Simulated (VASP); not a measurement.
# SiNi with PBEsol + U: from relaxation to properties, part 3 of 10

What structure does SiNi take at this level, and what are its properties? The start is a cell from a database of measured crystal structures.

VASP 6.6.1; PBEsol, DFT+U (Ni d 4 eV), spin-polarised from a ferromagnetic start; plane waves and PAW (Si, Ni).

Still holding for the runs below: The k-mesh is coarse for a metal. A U on the itinerant d states of such a compound is hard to justify; it moves the bands at the Fermi level.

So far. Step 2 (Full relaxation (PBEsol + U)): It ends with a largest force of 0.004 eV/Å and a pressure of -0.06 GPa. The volume lies -5.9 % from that of the database's start, part of which can be the thermal and zero-point expansion of its experiment.

## (3) Second relaxation

A relaxation keeps the plane waves of the cell it began with, so it is repeated from the new cell, on a basis made for it.

The input, INCAR:

```
SYSTEM = SiNi
PREC = Accurate
ENCUT = 400
EDIFF = 1E-06
NELM = 100
ISMEAR = 0
SIGMA = 0.05
LREAL = .FALSE.
ALGO = Normal
GGA = PS
NBANDS = 43
ISPIN = 2
MAGMOM = 0 0 0 0 1 1 1 1
LDAU = .TRUE.
LDAUTYPE = 2
LDAUL = -1 2
LDAUU = 0 4
LDAUJ = 0 0
LDAUPRINT = 1
LASPH = .TRUE.
LMAXMIX = 4
LORBIT = 11
LWAVE = .FALSE.
LCHARG = .FALSE.
KPAR = 4
IBRION = 2
NSW = 60
ISIF = 3
EDIFFG = -0.01
```

The input, POSCAR:

```
SiNi
1.0
    5.0385629057      0.0000000000      0.0000000000
    0.0000000000      3.3076371321      0.0000000000
    0.0000000000      0.0000000000      5.4630315024
Si Ni
4 4
Direct
    0.3197496015      0.7500000000      0.0869054956
    0.1802503985      0.2500000000      0.5869054956
    0.8197496015      0.7500000000      0.4130945044
    0.6802503985      0.2500000000      0.9130945044
    0.0098861369      0.2500000000      0.1872516345
    0.4901138631      0.7500000000      0.6872516345
    0.5098861369      0.2500000000      0.3127483655
    0.9901138631      0.7500000000      0.8127483655
```

The input, KPOINTS:

```
Automatic mesh
0
Gamma
5 7 4
0 0 0
```

The projector-augmented-wave data sets are Si and Ni (PBE family, release 64).

Command:

```bash
mpirun -np 4 vasp_std
```

Log:

```text
[banner, memory and clock lines left out]
running    4 mpi-ranks, on    1 nodes
 distrk:  each k-point on    1 cores,    4 groups
 distr:  one band on    1 cores,    1 groups

 POSCAR found type information on POSCAR SiNi
 POSCAR found :  2 types and       8 ions
 [... a notice as in an earlier step ...]

 LDA part: xc-table for (Slater+PW92), standard interpolation
 POSCAR, INCAR and KPOINTS ok, starting setup
 FFT: planning ... GRIDC
 FFT: planning ... GRID_SOFT
 FFT: planning ... GRID
 WAVECAR not read
 entering main loop
       N       E                     dE             d eps       ncg     rms          rms(c)
DAV:   1     0.345964419795E+03    0.34596E+03   -0.20091E+04  6192   0.130E+03
DAV:   2    -0.139274400872E+02   -0.35989E+03   -0.33829E+03  6195   0.302E+02
DAV:   3    -0.456028108501E+02   -0.31675E+02   -0.30632E+02  6869   0.108E+02
DAV:   4    -0.464138196026E+02   -0.81101E+00   -0.80732E+00  7382   0.168E+01
DAV:   5    -0.464343910676E+02   -0.20571E-01   -0.20564E-01  7468   0.245E+00    0.275E+01
DAV:   6    -0.508240181477E+02   -0.43896E+01   -0.57186E+01  7089   0.118E+02    0.244E+01
DAV:   7    -0.427818296821E+02    0.80422E+01   -0.24061E+01  7215   0.784E+01    0.566E+00
DAV:   8    -0.428589411908E+02   -0.77112E-01   -0.17411E+00  7767   0.793E+00    0.347E+00
DAV:   9    -0.427932809586E+02    0.65660E-01   -0.21073E-01  7265   0.597E+00    0.100E+00
DAV:  10    -0.427964649231E+02   -0.31840E-02   -0.19404E-02  9015   0.136E+00    0.489E-01
DAV:  11    -0.427968451346E+02   -0.38021E-03   -0.30971E-03  7257   0.410E-01    0.245E-01
DAV:  12    -0.427970274894E+02   -0.18235E-03   -0.11638E-03  8087   0.456E-01    0.139E-01
DAV:  13    -0.427971477254E+02   -0.12024E-03   -0.29936E-04  7570   0.236E-01    0.331E-02
DAV:  14    -0.427971461181E+02    0.16073E-05   -0.43265E-05  7396   0.612E-02    0.139E-02
DAV:  15    -0.427971461786E+02   -0.60524E-07   -0.40025E-06  5093   0.157E-02
   1 F= -.42797146E+02 E0= -.42797104E+02  d E =-.427971E+02  mag=    -0.0002
 curvature:   0.00 expect dE= 0.000E+00 dE for cont linesearch  0.000E+00
 trial: gam= 0.00000 g(F)=  0.569E-05 g(S)=  0.467E-03 ort = 0.000E+00 (trialstep = 0.100E+01)
 search vector abs. value=  0.473E-03
 bond charge predicted
       N       E                     dE             d eps       ncg     rms          rms(c)
DAV:   1    -0.428051736288E+02   -0.80275E-02   -0.70686E-02  6975   0.332E+00    0.830E-01
DAV:   2    -0.428098062446E+02   -0.46326E-02   -0.92484E-02  7099   0.484E+00    0.864E-01
DAV:   3    -0.427973344566E+02    0.12472E-01   -0.33984E-02  7099   0.300E+00    0.138E-01
DAV:   4    -0.427971225142E+02    0.21194E-03   -0.85717E-04  6422   0.162E-01    0.378E-02
DAV:   5    -0.427971011792E+02    0.21335E-04   -0.43713E-05  8611   0.779E-02    0.139E-02
DAV:   6    -0.427971007715E+02    0.40767E-06   -0.10029E-05  9048   0.204E-02    0.659E-03
DAV:   7    -0.427971008723E+02   -0.10080E-06   -0.15386E-06  4542   0.102E-02
   2 F= -.42797101E+02 E0= -.42797056E+02  d E =0.453063E-04  mag=    -0.0000
 trial-energy change:    0.000045  1 .order   -0.000033   -0.000473    0.000406
 step:   0.4082(harm=  0.5380)  dis= 0.00009  next Energy=   -42.797237 (dE=-0.912E-04)
 bond charge predicted
       N       E                     dE             d eps       ncg     rms          rms(c)
DAV:   1    -0.428000855248E+02   -0.29848E-02   -0.24943E-02  6914   0.198E+00    0.489E-01
DAV:   2    -0.428016614909E+02   -0.15760E-02   -0.32400E-02  7081   0.286E+00    0.511E-01
DAV:   3    -0.427973329256E+02    0.43286E-02   -0.11775E-02  7078   0.176E+00    0.845E-02
DAV:   4    -0.427972478541E+02    0.85071E-04   -0.29794E-04  6490   0.109E-01    0.184E-02
DAV:   5    -0.427972424760E+02    0.53781E-05   -0.15393E-05  8755   0.391E-02    0.783E-03
DAV:   6    -0.427972425929E+02   -0.11681E-06   -0.21858E-06  4773   0.984E-03
   3 F= -.42797243E+02 E0= -.42797199E+02  d E =-.964142E-04  mag=     0.0000
 curvature:  -0.25 expect dE=-0.374E-05 dE for cont linesearch -0.949E-07
 trial: gam= 0.06042 g(F)=  0.124E-04 g(S)=  0.272E-05 ort =-0.135E-04 (trialstep = 0.882E+00)
 search vector abs. value=  0.152E-04
 reached required accuracy - stopping structural energy minimisation
```

Elapsed: 69 s, on 4 MPI ranks of AMD EPYC 9R45, shared host; peak memory 1.1 GiB.

Parts of OUTCAR (step 3):

```text
  LATTYP: Found a simple orthorhombic cell.
 ALAT       =     3.3076371321
 B/A-ratio  =     1.5233118702
 C/A-ratio  =     1.6516417262

 Found     36 irreducible k-points:

   dimension x,y,z NGX =    36 NGY =   24 NGZ =   36
   dimension x,y,z NGXF=    72 NGYF=   48 NGZF=   72

   ENCUT  =  400.0 eV  29.40 Ry    5.42 a.u.   8.22  5.39  8.91*2*pi/ulx,y,z

   NELECT =      56.0000    total number of electrons

atom =   5  type =  2  l = 2

 onsite density matrix

spin component  1

  0.8686  0.0273 -0.0000  0.0000  0.0000
  0.0273  0.8400 -0.0000  0.0000  0.0000
 -0.0000 -0.0000  0.8844 -0.0189  0.0164
  0.0000  0.0000 -0.0189  0.8804 -0.0163
  0.0000  0.0000  0.0164 -0.0163  0.8935

spin component  2

 occupancies and eigenvectors

  o =  0.8235  v =  0.0000  0.0000  0.0000  0.0000  0.0000 -0.5178  0.8555 -0.0000  0.0000  0.0000      0.0000  0.0000  0.0000  0.0000  0.0000  0.0000  0.0000  0.0000  0.0000  0.0000
  o =  0.8235  v = -0.5178  0.8555 -0.0000  0.0000  0.0000  0.0000  0.0000  0.0000  0.0000  0.0000      0.0000  0.0000  0.0000  0.0000  0.0000  0.0000  0.0000  0.0000  0.0000  0.0000
  o =  0.8632  v =  0.0000  0.0000  0.0000  0.0000  0.0000  0.0000 -0.0000  0.6348  0.7694  0.0706      0.0000  0.0000  0.0000  0.0000  0.0000  0.0000  0.0000  0.0000  0.0000  0.0000
  o =  0.8632  v =  0.0000 -0.0000  0.6349  0.7694  0.0706  0.0000  0.0000  0.0000  0.0000  0.0000      0.0000  0.0000  0.0000  0.0000  0.0000  0.0000  0.0000  0.0000  0.0000  0.0000
  o =  0.8742  v =  0.0000 -0.0000 -0.5330  0.3700  0.7609  0.0000  0.0000  0.0000  0.0000  0.0000      0.0000  0.0000  0.0000  0.0000  0.0000  0.0000  0.0000  0.0000  0.0000  0.0000
  o =  0.8742  v =  0.0000  0.0000  0.0000  0.0000  0.0000  0.0000 -0.0000 -0.5331  0.3700  0.7609      0.0000  0.0000  0.0000  0.0000  0.0000  0.0000  0.0000  0.0000  0.0000  0.0000
  o =  0.8851  v =  0.0000  0.0000  0.0000  0.0000  0.0000 -0.8555 -0.5178  0.0000 -0.0000 -0.0000      0.0000  0.0000  0.0000  0.0000  0.0000  0.0000  0.0000  0.0000  0.0000  0.0000
  o =  0.8851  v = -0.8555 -0.5178  0.0000 -0.0000 -0.0000  0.0000  0.0000  0.0000  0.0000  0.0000      0.0000  0.0000  0.0000  0.0000  0.0000  0.0000  0.0000  0.0000  0.0000  0.0000
  o =  0.9209  v =  0.0000  0.0000  0.0000  0.0000  0.0000  0.0000  0.0000 -0.5593  0.5207 -0.6450      0.0000  0.0000  0.0000  0.0000  0.0000  0.0000  0.0000  0.0000  0.0000  0.0000
  o =  0.9209  v =  0.0000  0.0000 -0.5593  0.5207 -0.6450  0.0000  0.0000  0.0000  0.0000  0.0000      0.0000  0.0000  0.0000  0.0000  0.0000  0.0000  0.0000  0.0000  0.0000  0.0000

atom =   6  type =  2  l = 2

 onsite density matrix

spin component  1

  0.8686 -0.0273  0.0000 -0.0000 -0.0000
 -0.0273  0.8400  0.0000 -0.0000  0.0000
  0.0000  0.0000  0.8844  0.0189  0.0164
 -0.0000 -0.0000  0.0189  0.8804  0.0163
 -0.0000  0.0000  0.0164  0.0163  0.8935

spin component  2

 occupancies and eigenvectors

  o =  0.8235  v =  0.0000  0.0000  0.0000  0.0000  0.0000  0.5178  0.8555 -0.0000  0.0000  0.0000      0.0000  0.0000  0.0000  0.0000  0.0000  0.0000  0.0000  0.0000  0.0000  0.0000
  o =  0.8235  v =  0.5178  0.8555 -0.0000  0.0000  0.0000  0.0000  0.0000  0.0000  0.0000  0.0000      0.0000  0.0000  0.0000  0.0000  0.0000  0.0000  0.0000  0.0000  0.0000  0.0000
  o =  0.8632  v =  0.0000  0.0000  0.0000  0.0000  0.0000  0.0000 -0.0000 -0.6348  0.7694 -0.0706      0.0000  0.0000  0.0000  0.0000  0.0000  0.0000  0.0000  0.0000  0.0000  0.0000
  o =  0.8632  v =  0.0000 -0.0000 -0.6349  0.7694 -0.0706  0.0000  0.0000  0.0000  0.0000  0.0000      0.0000  0.0000  0.0000  0.0000  0.0000  0.0000  0.0000  0.0000  0.0000  0.0000
  o =  0.8742  v =  0.0000  0.0000  0.5330  0.3700 -0.7609  0.0000  0.0000  0.0000  0.0000  0.0000      0.0000  0.0000  0.0000  0.0000  0.0000  0.0000  0.0000  0.0000  0.0000  0.0000
  o =  0.8742  v =  0.0000  0.0000  0.0000  0.0000  0.0000  0.0000  0.0000  0.5331  0.3700 -0.7609      0.0000  0.0000  0.0000  0.0000  0.0000  0.0000  0.0000  0.0000  0.0000  0.0000
  o =  0.8851  v =  0.0000  0.0000  0.0000  0.0000  0.0000 -0.8555  0.5178 -0.0000  0.0000  0.0000      0.0000  0.0000  0.0000  0.0000  0.0000  0.0000  0.0000  0.0000  0.0000  0.0000
  o =  0.8851  v = -0.8555  0.5178 -0.0000  0.0000  0.0000  0.0000  0.0000  0.0000  0.0000  0.0000      0.0000  0.0000  0.0000  0.0000  0.0000  0.0000  0.0000  0.0000  0.0000  0.0000
  o =  0.9209  v =  0.0000  0.0000  0.0000  0.0000  0.0000  0.0000 -0.0000  0.5593  0.5207  0.6450      0.0000  0.0000  0.0000  0.0000  0.0000  0.0000  0.0000  0.0000  0.0000  0.0000
  o =  0.9209  v =  0.0000 -0.0000  0.5593  0.5207  0.6450  0.0000  0.0000  0.0000  0.0000  0.0000      0.0000  0.0000  0.0000  0.0000  0.0000  0.0000  0.0000  0.0000  0.0000  0.0000

atom =   7  type =  2  l = 2

 onsite density matrix

spin component  1

  0.8686 -0.0273 -0.0000 -0.0000 -0.0000
 -0.0273  0.8400  0.0000 -0.0000  0.0000
 -0.0000  0.0000  0.8844  0.0189  0.0164
 -0.0000 -0.0000  0.0189  0.8804  0.0163
 -0.0000  0.0000  0.0164  0.0163  0.8935

spin component  2

 occupancies and eigenvectors

  o =  0.8235  v =  0.0000  0.0000  0.0000  0.0000  0.0000  0.5178  0.8555  0.0000  0.0000  0.0000      0.0000  0.0000  0.0000  0.0000  0.0000  0.0000  0.0000  0.0000  0.0000  0.0000
[...]
o =  0.8632  v =  0.0000  0.0000 -0.6349  0.7694 -0.0706  0.0000  0.0000  0.0000  0.0000  0.0000      0.0000  0.0000  0.0000  0.0000  0.0000  0.0000  0.0000  0.0000  0.0000  0.0000
  o =  0.8742  v =  0.0000  0.0000  0.5330  0.3700 -0.7609  0.0000  0.0000  0.0000  0.0000  0.0000      0.0000  0.0000  0.0000  0.0000  0.0000  0.0000  0.0000  0.0000  0.0000  0.0000
  o =  0.8742  v =  0.0000  0.0000  0.0000  0.0000  0.0000  0.0000  0.0000  0.5331  0.3700 -0.7609      0.0000  0.0000  0.0000  0.0000  0.0000  0.0000  0.0000  0.0000  0.0000  0.0000
  o =  0.8851  v =  0.0000  0.0000  0.0000  0.0000  0.0000 -0.8555  0.5178  0.0000  0.0000  0.0000      0.0000  0.0000  0.0000  0.0000  0.0000  0.0000  0.0000  0.0000  0.0000  0.0000
  o =  0.8851  v = -0.8555  0.5178  0.0000  0.0000  0.0000  0.0000  0.0000  0.0000  0.0000  0.0000      0.0000  0.0000  0.0000  0.0000  0.0000  0.0000  0.0000  0.0000  0.0000  0.0000
  o =  0.9209  v =  0.0000  0.0000  0.0000  0.0000  0.0000  0.0000 -0.0000  0.5593  0.5207  0.6450      0.0000  0.0000  0.0000  0.0000  0.0000  0.0000  0.0000  0.0000  0.0000  0.0000
  o =  0.9209  v =  0.0000 -0.0000  0.5593  0.5207  0.6450  0.0000  0.0000  0.0000  0.0000  0.0000      0.0000  0.0000  0.0000  0.0000  0.0000  0.0000  0.0000  0.0000  0.0000  0.0000

atom =   8  type =  2  l = 2

 onsite density matrix

spin component  1

  0.8686  0.0273 -0.0000  0.0000  0.0000
  0.0273  0.8400 -0.0000 -0.0000  0.0000
 -0.0000 -0.0000  0.8844 -0.0189  0.0164
  0.0000 -0.0000 -0.0189  0.8804 -0.0163
  0.0000  0.0000  0.0164 -0.0163  0.8935

spin component  2

 occupancies and eigenvectors

 E-fermi :  10.9099

 spin component 1
 k-point     1 :       0.0000    0.0000    0.0000
  band No.  band energies     occupation
    ...
     24       8.3713      1.00000
     25       8.9479      1.00000
     26       9.4791      1.00000
     27       9.7517      1.00000
     28       9.8902      1.00000
     29      11.6001      0.00000
     30      12.3108      0.00000
     31      14.5621      0.00000
     32      15.1153      0.00000
     33      15.1500      0.00000
    ...

 k-point     2 :       0.2000    0.0000    0.0000
  band No.  band energies     occupation
    ...
     24       8.4374      1.00000
     25       8.7165      1.00000
     26       9.1514      1.00000
     27       9.9061      1.00000
     28      10.3971      1.00000
     29      12.7848      0.00000
     30      12.8523      0.00000
     31      14.0886      0.00000
     32      15.1286      0.00000
     33      15.3896      0.00000
    ...

 k-point     3 :       0.4000    0.0000    0.0000
  band No.  band energies     occupation
    ...
     22       8.1563      1.00000
     23       8.4077      1.00000
     24       8.4476      1.00000
     25       8.4621      1.00000
     26       8.6340      1.00000
     27      11.1692      0.00000
     28      11.5038      0.00000
     29      12.8465      0.00000
     30      13.0135      0.00000
     31      14.8107      0.00000
    ...

 k-point     4 :       0.0000    0.1429    0.0000
  band No.  band energies     occupation
    ...
     24       8.4836      1.00000
     25       9.0517      1.00000
     26       9.4204      1.00000
     27       9.5067      1.00000
     28       9.9213      1.00000
     29      11.5719      0.00000
     30      12.4948      0.00000
     31      12.7415      0.00000
     32      13.6137      0.00000
     33      14.8777      0.00000
    ...

  Total        0.0123180      0.0164818     -0.0052528      0.0000000      0.0000000      0.0000000
  in kB        0.2170243      0.2903832     -0.0925463      0.0000000      0.0000000      0.0000000
  external PRESSURE =       0.1382871 kB  Pullay stress =       0.0000000 kB

  energy-cutoff  :      400.00
  volume of cell :       90.94
      direct lattice vectors                 reciprocal lattice vectors
     5.036547104  0.000000000  0.000000000     0.198548724 -0.000000000  0.000000000
     0.000000000  3.306424141  0.000000000    -0.000000000  0.302441537  0.000000000
     0.000000000  0.000000000  5.460746250     0.000000000  0.000000000  0.183125154

 POSITION                                       TOTAL-FORCE (eV/Angst)
 -----------------------------------------------------------------------------------
      1.61044      2.47982      0.47465         0.002199      0.000000      0.005108
      0.90783      0.82661      3.20503        -0.002199     -0.000000      0.005108
      4.12872      2.47982      2.25572         0.002199      0.000000     -0.005108
      3.42611      0.82661      4.98609        -0.002199     -0.000000     -0.005108
      0.04983      0.82661      1.02248         0.003465      0.000000     -0.004613
      2.46844      2.47982      3.75286        -0.003465     -0.000000     -0.004613
      2.56810      0.82661      1.70789         0.003465      0.000000      0.004613
      4.98672      2.47982      4.43826        -0.003465     -0.000000      0.004613
 -----------------------------------------------------------------------------------
    total drift:                                0.000000     -0.000000     -0.000000

  FREE ENERGIE OF THE ION-ELECTRON SYSTEM (eV)
  ---------------------------------------------------
  free  energy   TOTEN  =       -42.7972425929 eV

  energy  without entropy=      -42.7971558063  energy(sigma->0) =      -42.79719920

 total charge
# of ion       s       p       d       tot
------------------------------------------
    1        0.763   0.864   0.000   1.627
    2        0.763   0.864   0.000   1.627
    3        0.763   0.864   0.000   1.627
    4        0.763   0.864   0.000   1.627
    5        0.518   0.685   8.696   9.899
    6        0.518   0.685   8.696   9.899
    7        0.518   0.685   8.696   9.899
    8        0.518   0.685   8.696   9.899
--------------------------------------------------
tot          5.124   6.195  34.782  46.101

 magnetization (x)
# of ion       s       p       d       tot
------------------------------------------
    1       -0.000  -0.000   0.000  -0.000
    2       -0.000  -0.000   0.000  -0.000
    3       -0.000  -0.000   0.000  -0.000
    4       -0.000  -0.000   0.000  -0.000
    5        0.000  -0.000   0.000   0.000
    6        0.000  -0.000   0.000   0.000
    7        0.000  -0.000   0.000   0.000
    8        0.000  -0.000   0.000   0.000
--------------------------------------------------
tot         -0.000  -0.000   0.000   0.000

[... 5 parts as in an earlier step ...]

[... 5 further parts left out ...]
```

Little changed from the start: no atom moved by 0.005 Å and no cell edge by 0.1 %.

Numbers from this step:

```
free energy (TOTEN)             : -42.80 eV
Fermi energy                    : 10.91 eV
pressure                        : 0.01383 GPa
SCF cycles over all ionic steps : 28
```

It ends with a largest force of 0.006 eV/Å and a pressure of 0.01 GPa. The volume moved by only 0.12 %, so the volume is settled.

[end of part 3 of 10]

[Lines on the potential files, build, host, timing and source positions are cut from VASP's logs without a mark.]

[Logs are printed without paths, hosts, clocks, repeated set-up lines and the standing remarks that a program may print on its own settings, such as how far it seeks lower states.]

[Hosts, paths, dates, database ids (printed as entryN), source tags and the programs' standing remarks are cut or masked in the printed files.]

[A measured line is paired with the nearest computed mode of its activity, which favours agreement.]

[In band tables of VASP the shares of atoms and orbitals are scaled to a sum of 1 inside the atoms' spheres.]
